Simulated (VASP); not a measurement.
All values below come from PBEsol GGA, VASP's PBE PAW potentials (set 64) (plane waves; VASP).

VASP input:

### INCAR
```
SYSTEM = MgBr2
NELM = 100
ISMEAR = -5   # tetrahedra, Bloechl
LCHARG = .TRUE.
NEDOS = 601
LORBIT = 11
ENCUT = 400   # plane-wave cut-off (eV)
PREC = Accurate
GGA = PS   # PBEsol
LMAXMIX = 4
ALGO = Normal
ISIF = 2   # forces and stress, cell fixed
LASPH = .TRUE.   # aspherical one-centre terms
LWAVE = .FALSE.
LREAL = .FALSE.   # projection in real space or not
EDIFF = 1E-7   # SCF stop (eV)
```

**POSCAR**
```
MgBr2
1
    3.8136806191     0.0000000000     0.0000000000
   -1.9068403095     3.3027442842    -0.0000000000
   -0.0000000000     0.0000000000     6.4494370926
Mg Br
1 2
Direct
  0.0000000000   0.0000000000   0.0000000000
  0.3333330000   0.6666670000   0.2332974936
  0.6666670000   0.3333330000   0.7667025064
```

**KPOINTS**
```
Automatic mesh
0
Gamma
 8 8 4
```

POTCAR, in this order: Mg Br (PBE.64 set). Program: vasp_std.

The run wrote:

**OUTCAR**
```
 ion  position               nearest neighbor table
   1  0.000  0.000  0.000-   2 2.67   3 2.67   2 2.67   3 2.67   3 2.67   2 2.67
   2  0.333  0.667  0.233-   1 2.67   1 2.67   1 2.67
   3  0.667  0.333  0.767-   1 2.67   1 2.67   1 2.67
  LATTYP: Found a hexagonal cell.
 ALAT       =     3.8136806191
 C/A-ratio  =     1.6911319370
 Subroutine PRICEL returns:
 Original cell was already a primitive cell.
 Subroutine GETGRP returns: Found 12 space group operations
The static configuration has the point symmetry D_3d.
The dynamic configuration has the point symmetry D_3d.
 Subroutine INISYM returns: Found 12 space group operations
 Subroutine IBZKPT returns following result:
 Found     35 irreducible k-points:

 Following reciprocal coordinates:
            Coordinates               Weight
  0.000000  0.000000  0.000000      1.000000
  0.125000  0.000000  0.000000      6.000000
  0.250000  0.000000  0.000000      6.000000
  0.375000  0.000000  0.000000      6.000000
  0.500000  0.000000  0.000000      3.000000
  0.125000  0.125000  0.000000      6.000000
  0.250000  0.125000  0.000000     12.000000
  0.375000  0.125000  0.000000     12.000000
  0.250000  0.250000  0.000000      6.000000
  0.375000  0.250000  0.000000      6.000000
  0.000000  0.000000  0.250000      2.000000
  0.125000  0.000000  0.250000      6.000000
  0.000000  0.125000  0.250000      6.000000
  0.250000  0.000000  0.250000      6.000000
  0.000000  0.250000  0.250000      6.000000
  0.375000  0.000000  0.250000      6.000000
  0.000000  0.375000  0.250000      6.000000
  0.500000  0.000000  0.250000      6.000000
  0.125000  0.125000  0.250000     12.000000
  0.250000  0.125000  0.250000     12.000000
 -0.125000  0.375000  0.250000     12.000000
  0.375000  0.125000  0.250000     12.000000
...
```

### OSZICAR
```
       N       E                     dE             d eps       ncg     rms          rms(c)
DAV:   1     0.824407709574E+02    0.82441E+02   -0.56735E+03   848   0.881E+02
DAV:   2    -0.391172697557E+01   -0.86352E+02   -0.80004E+02  1244   0.166E+02
DAV:   3    -0.100965087778E+02   -0.61848E+01   -0.61645E+01  1056   0.534E+01
DAV:   4    -0.101596996331E+02   -0.63191E-01   -0.63166E-01  1024   0.655E+00
DAV:   5    -0.101604828855E+02   -0.78325E-03   -0.78318E-03  1068   0.718E-01    0.408E+00
DAV:   6    -0.998229289507E+01    0.17819E+00   -0.24127E-01   924   0.281E+00    0.249E+00
DAV:   7    -0.995121873448E+01    0.31074E-01   -0.12926E-01  1008   0.210E+00    0.797E-01
DAV:   8    -0.995007134701E+01    0.11474E-02   -0.69156E-03   980   0.575E-01    0.545E-02
DAV:   9    -0.995007157624E+01   -0.22923E-06   -0.28350E-04  1044   0.139E-01    0.490E-02
DAV:  10    -0.995008073433E+01   -0.91581E-05   -0.30765E-05   988   0.408E-02    0.230E-02
DAV:  11    -0.995008374786E+01   -0.30135E-05   -0.58996E-06  1004   0.166E-02    0.527E-03
DAV:  12    -0.995008460923E+01   -0.86138E-06   -0.11016E-06  1032   0.804E-03    0.157E-03
DAV:  13    -0.995008475366E+01   -0.14442E-06   -0.16263E-07   968   0.274E-03    0.734E-04
DAV:  14    -0.995008474491E+01    0.87451E-08   -0.14329E-08   696   0.859E-04
   1 F= -.99500847E+01 E0= -.99500847E+01  d E =0.000000E+00
```

### OUTCAR
```
------------------------ aborting loop because EDIFF is reached ----------------------------------------
  FORCE on cell =-STRESS in cart. coord.  units (eV):
  Direction    XX          YY          ZZ          XY          YZ          ZX
  --------------------------------------------------------------------------------------
  Total       -0.0030003     -0.0030003      0.0103324     -0.0000000      0.0000000      0.0000000
  in kB       -0.0591739     -0.0591739      0.2037849     -0.0000000      0.0000000      0.0000000
  external PRESSURE =       0.0284790 kB  Pullay stress =       0.0000000 kB
  volume of cell :       81.23
      direct lattice vectors                 reciprocal lattice vectors
     3.813680619  0.000000000  0.000000000     0.262213882  0.151389256  0.000000000
    -1.906840309  3.302744284  0.000000000     0.000000000  0.302778512  0.000000000
     0.000000000  0.000000000  6.449437093     0.000000000  0.000000000  0.155052291
 POSITION                                       TOTAL-FORCE (eV/Angst)
 -----------------------------------------------------------------------------------
      0.00000      0.00000      0.00000         0.000000      0.000000      0.000000
     -0.00000      2.20183      1.50464        -0.000000      0.000000     -0.017532
      1.90684      1.10091      4.94480         0.000000     -0.000000      0.017532
 -----------------------------------------------------------------------------------
    total drift:                                0.000000     -0.000000      0.000000
  FREE ENERGIE OF THE ION-ELECTRON SYSTEM (eV)
  ---------------------------------------------------
  free  energy   TOTEN  =        -9.9500847449 eV

  energy  without entropy=       -9.9500847449  energy(sigma->0) =       -9.95008474

 total charge

# of ion       s       p       d       tot
------------------------------------------
    1        0.135   0.123   0.037   0.295
    2        1.602   3.275   0.012   4.888
    3        1.602   3.275   0.012   4.888
--------------------------------------------------
tot          3.338   6.673   0.061  10.071
```
(Selected blocks of OUTCAR.)

Without a dispersion term in the relaxation, distances and binding between the weakly bound layers, chains or molecules are unreliable, and so is what depends on them.

The structure comes from a computed database's MgBr2 entry (P-3m1); how it stands against other phases isn't given here. It was relaxed first.
